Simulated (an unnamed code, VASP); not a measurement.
# Cross-check of HfS2 between VASP and the unnamed code, part 2 of 2

Aim: how closely do two programs agree when they are given the same cell, functional and k mesh? The structure shown is the start of the unnamed-code relaxation below; VASP solves that cell, so the two are compared at the walk's first step.

VASP 6.6.1 and the unnamed code.

So far. Step 3 (VASP: single point, PBE, start cell, pair 1): The run ends at a pressure of 0.30 GPa, with forces up to 0.14 eV/Å.

## 6. VASP: single point, PBE, start cell, pair 2

Level of this step: PBE; plane waves and PAW (Hf_pv, S) (VASP).

The same cell, functional, mesh and smearing now go to VASP, with its own data sets.

INCAR reads:

```
SYSTEM = HfS2
PREC = Accurate
ENCUT = 400
EDIFF = 1E-06
NELM = 120
ISMEAR = 0
SIGMA = 0.02
LREAL = .FALSE.
ALGO = Normal
GGA = PE
NBANDS = 17
LASPH = .TRUE.
LORBIT = 11
LWAVE = .FALSE.
LCHARG = .FALSE.
ISIF = 2
LDIPOL = .TRUE.
IDIPOL = 3
DIPOL = 0.5 0.5 0.339
LVHAR = .TRUE.
GGA_COMPAT = .FALSE.
EFERMI = MIDGAP
NELMDL = -8
KPAR = 2
```

POSCAR reads:

```
HfS2
1.0
    3.6884475614      0.0000000000      0.0000000000
   -1.8442237807      3.1626626621      0.0000000000
    0.0000000000      0.0000000000     29.5040000000
Hf S
1 2
Direct
    0.0000000000      0.0000000000      0.3389370933
    0.3333333689      0.6666667379      0.3879578023
    0.6666667439      0.3333333690      0.2899163842
```

KPOINTS reads:

```
Automatic mesh
0
Gamma
9 9 1
0 0 0
```

Potentials, in the order of the species: Hf_pv and S (PBE family, release 64).

Launch:

```bash
> mpirun -np 2 vasp_std
```

Numbers of over 12 decimals in the logs are rounded to 6 here.

Output:

```text
[... set-up lines as in an earlier step ...]
 entering main loop
       N       E                     dE             d eps       ncg     rms          rms(c)
DAV:   1     0.104202559742E+03    0.10420E+03   -0.82284E+03  1050   0.744E+02
DAV:   2    -0.104152868207E+02   -0.11462E+03   -0.11057E+03  1115   0.158E+02
DAV:   3    -0.246259726309E+02   -0.14211E+02   -0.14164E+02  1179   0.566E+01
DAV:   4    -0.248520791690E+02   -0.22611E+00   -0.22553E+00  1228   0.903E+00
[...]
DAV:  23    -0.229152188266E+02   -0.36301E-05   -0.70477E-08   929   0.105E-03    0.551E-04
DAV:  24    -0.229152247192E+02   -0.58926E-05   -0.22060E-07   892   0.115E-03    0.560E-04
DAV:  25    -0.229152255234E+02   -0.80426E-06   -0.11373E-08   971   0.357E-04
   1 F= -.22915226E+02 E0= -.22915226E+02  d E =0.000000E+00
```

Parts of OUTCAR (step 6):

```text
  Total       -1.0125012     -0.4985389     -0.4805020      0.0000000      0.0866825      0.0000000
  in kB       -4.7133396     -2.3207709     -2.2368064      0.0000000      0.4035194      0.0000000
  external PRESSURE =      -3.0903056 kB  Pullay stress =       0.0000000 kB

 POSITION                                       TOTAL-FORCE (eV/Angst)
 -----------------------------------------------------------------------------------
      0.00000      0.00000     10.00000        -0.000000      0.000000      0.000000
     -0.00000      2.10844     11.44631        -0.000000      0.030028     -0.157535
      1.84422      1.05422      8.55369         0.000000     -0.030028      0.157535
 -----------------------------------------------------------------------------------
    total drift:                               -0.000116     -0.000178      0.000037

  FREE ENERGIE OF THE ION-ELECTRON SYSTEM (eV)
  ---------------------------------------------------
  free  energy   TOTEN  =       -22.9152255234 eV

  energy  without entropy=      -22.9152255234  energy(sigma->0) =      -22.91522552

[... 3 further parts left out ...]
[key lines of the parts left out:]
E-fermi :  -3.8780
```

The run ends at a pressure of -0.31 GPa, with forces up to 0.16 eV/Å.

## 7. Side by side

What differs besides the data sets and the points named for the pairs above, as far as they apply: the data sets hold 38 valence electrons in the unnamed code (on its PAW soft_1 files) and 22 in VASP. Total energies have different zeros and are not compared.

Forces (eV/Å; atoms numbered as in POSCAR):

```
atom       unnamed x, y, z          VASP x, y, z
 Hf1   0.000, 0.000, 0.000   0.000, 0.000, 0.000
  S2  0.000, 0.031, -0.093  0.000, 0.030, -0.158
  S3  0.000, -0.031, 0.093  0.000, -0.030, 0.158
```

The forces differ by 30 meV/Å r.m.s., which is 39.9 % of the r.m.s. force of 0.076 eV/Å (both taken over all components). Where the cell holds vacuum, a pressure given here is an average over it and none of the material.

## 8. The unnamed code: relaxation, PBE

The two programs are compared at the cell with which this relaxation starts, whose forces are those of its first step.

The structure compared here is the start of the unnamed-code relaxation; VASP solves that cell, so the two are compared at the walk's first step.

input.yaml reads:

```yaml
crystal:
  lattice:
    - [3.6519282786, 0.0, 0.0]
    - [-1.8259641393, 3.1942892887, 0.0]
    - [0.0, 0.0, 29.504]
  atoms:
    - { symbol: Hf, position: [0.0, 0.0, 0.3389370933] }
    - { symbol: S, position: [0.3333333333, 0.6666666667, 0.3879577897] }
    - { symbol: S, position: [0.6666666667, 0.3333333333, 0.2899163969] }
  periodic: [true, true, false]
kpoints:
  mp_grid: { grid: [9, 9, 1] }
hamiltonian:
  xc: pbe
  pseudopotentials: { kind: paw, paw: { folder: soft_1 } }
scf:
  occupations: { method: gaussian, width: 0.02 }
output:
  forces: true
  stress: true
  eigenvalues: true
relax:
  adjacent_minimum: "off"
  f_tol: 0.001
  max_steps: 60
```

Launch:

```bash
> dft run input.yaml --threads 4 --pin off --max-ram 16384MiB --backend cpu --events-out ev --progress --plain --runs-dir out
```

Output:

```text
[...]
Crystal: 3 atoms, lattice volume = 344.173 Å³
Basis set: ecut = 420 eV, 6687 PW (Γ), exchange–correlation on 50×50×400 points (8 copies of the dense FFT grid, shifted against one another)
Bands: 23, of which v1, the nominal top of the filled ones, is band 19 counted from 1 (18 counted from 0)
Symmetry: 4 space group operations
[...]
--- Relaxed structure (4 steps of the walk, 3 accepted, 0 SCFs on fresh bases) ---
  F+E_penalty+E_count = -17531.04520984 eV   max|allowed force component| = 9.992e-5 eV/Å
  cell:  # Å, volume = 344.1735 Å³
    - [3.6519282786, 0.0, 0.0]
    - [-1.8259641393, 3.1942892887, 0.0]
    - [0.0, 0.0, 29.504]
  atoms:
    - { symbol: Hf, position: [0.0, 0.0, 0.3389370933] }
    - { symbol: S, position: [0.332659, 0.665317, 0.387678] }
    - { symbol: S, position: [0.667341, 0.334683, 0.290196] }
[key lines of the parts left out:]
SCF converged after 6 iterations
Free energy (F): -17531.045210 eV
Fermi energy:    -5.738856 eV
P = ½ c Tr σ = -0.4593 N/m
```

Wall time 13 s (4 threads of Arm Neoverse V2, shared host); peak memory 0.68 GiB.

## 9. VASP: single point, PBE, start cell, pair 3

The same cell, functional, mesh and smearing now go to VASP, with its own data sets.

INCAR is that of step 6.

POSCAR reads:

```
HfS2
1.0
    3.6519282786      0.0000000000      0.0000000000
   -1.8259641393      3.1942892887      0.0000000000
    0.0000000000      0.0000000000     29.5040000000
Hf S
1 2
Direct
    0.0000000000      0.0000000000      0.3389370933
    0.3333333032      0.6666666064      0.3879578023
    0.6666666135      0.3333333032      0.2899163842
```

KPOINTS is that of step 6.

Launch:

```bash
> mpirun -np 2 vasp_std
```

Output:

```text
[... set-up lines as in an earlier step ...]
 entering main loop
       N       E                     dE             d eps       ncg     rms          rms(c)
DAV:   1     0.104542304181E+03    0.10454E+03   -0.82847E+03  1050   0.745E+02
DAV:   2    -0.104072007122E+02   -0.11495E+03   -0.11085E+03  1145   0.158E+02
DAV:   3    -0.246352072337E+02   -0.14228E+02   -0.14188E+02  1203   0.562E+01
DAV:   4    -0.248524608911E+02   -0.21725E+00   -0.21672E+00  1236   0.874E+00
[...]
DAV:  25    -0.229152144966E+02   -0.11567E-05   -0.17087E-08   971   0.392E-04    0.947E-04
DAV:  26    -0.229152154988E+02   -0.10022E-05   -0.10290E-08   873   0.274E-04    0.200E-04
DAV:  27    -0.229152158648E+02   -0.36598E-06   -0.46170E-09   942   0.187E-04
   1 F= -.22915216E+02 E0= -.22915216E+02  d E =0.000000E+00
```

Parts of OUTCAR (step 9):

```text
  Total       -0.4969336     -1.0138568     -0.4805699      0.0000000     -0.0827462      0.0000000
  in kB       -2.3132977     -4.7196504     -2.2371223      0.0000000     -0.3851955      0.0000000
  external PRESSURE =      -3.0900235 kB  Pullay stress =       0.0000000 kB

 POSITION                                       TOTAL-FORCE (eV/Angst)
 -----------------------------------------------------------------------------------
      0.00000      0.00000     10.00000         0.000000      0.000000      0.000000
      0.00000      2.12953     11.44631        -0.000000     -0.028675     -0.157557
      1.82596      1.06476      8.55369        -0.000000      0.028675      0.157557
 -----------------------------------------------------------------------------------
    total drift:                                0.000073      0.000152      0.000020

  FREE ENERGIE OF THE ION-ELECTRON SYSTEM (eV)
  ---------------------------------------------------
  free  energy   TOTEN  =       -22.9152158648 eV

  energy  without entropy=      -22.9152158648  energy(sigma->0) =      -22.91521586

[... 1 part as in an earlier step ...]

[... 2 further parts left out ...]
[key lines of the parts left out:]
E-fermi :  -3.8779
```

The run ends at a pressure of -0.31 GPa, with forces up to 0.16 eV/Å.

## 10. Side by side

What differs besides the data sets and the points named for the pairs above, as far as they apply: the data sets hold 38 valence electrons in the unnamed code (on its PAW soft_1 files) and 22 in VASP. Total energies have different zeros and are not compared.

Forces (eV/Å; atoms numbered as in POSCAR):

```
atom        unnamed x, y, z           VASP x, y, z
 Hf1    0.000, 0.000, 0.000    0.000, 0.000, 0.000
  S2  0.000, -0.030, -0.093  0.000, -0.029, -0.158
  S3    0.000, 0.030, 0.093    0.000, 0.029, 0.158
```

The forces differ by 30 meV/Å r.m.s., which is 40.1 % of the r.m.s. force of 0.075 eV/Å (both taken over all components). Where the cell holds vacuum, a pressure given here is an average over it and none of the material.

## 11. Outcome

| Item | Value |
| --- | --- |
| r.m.s. force difference (single point, PBE, start cell, pair 1) | 30 meV/Å |
| r.m.s. force difference (single point, PBE, start cell, pair 2) | 30 meV/Å |
| r.m.s. force difference (single point, PBE, start cell, pair 3) | 30 meV/Å |

**Reading.** The r.m.s. force difference is 30 meV/Å (single point, PBE, start cell, pair 1), beyond the 12 meV/Å picked in this series as the mark of a large difference. The data sets hold unlike numbers of valence electrons (38 in the unnamed code and 22 in VASP), so part of the differences may come from the potentials. What causes the difference of the single point, PBE, start cell, pair 1 pair stays open here. What causes the difference of the single point, PBE, start cell, pair 2 pair stays open here. What causes the difference of the single point, PBE, start cell, pair 3 pair stays open here. 13 further pairs of this series are not shown here. Such differences can come from data sets, numerical settings and the points named under the comparisons, not from the functional's error against experiment.

[Lines on the potential files, build, host, timing and source positions are cut from VASP's logs without a mark.]

[Logs are printed without paths, hosts, clocks, repeated set-up lines and the standing remarks that a program may print on its own settings, such as how far it seeks lower states.]

[Hosts, paths, dates, database ids (printed as entryN), source tags and the programs' standing remarks are cut or masked in the printed files.]

[VASP runs that did not converge can be left out without a line of their own.]
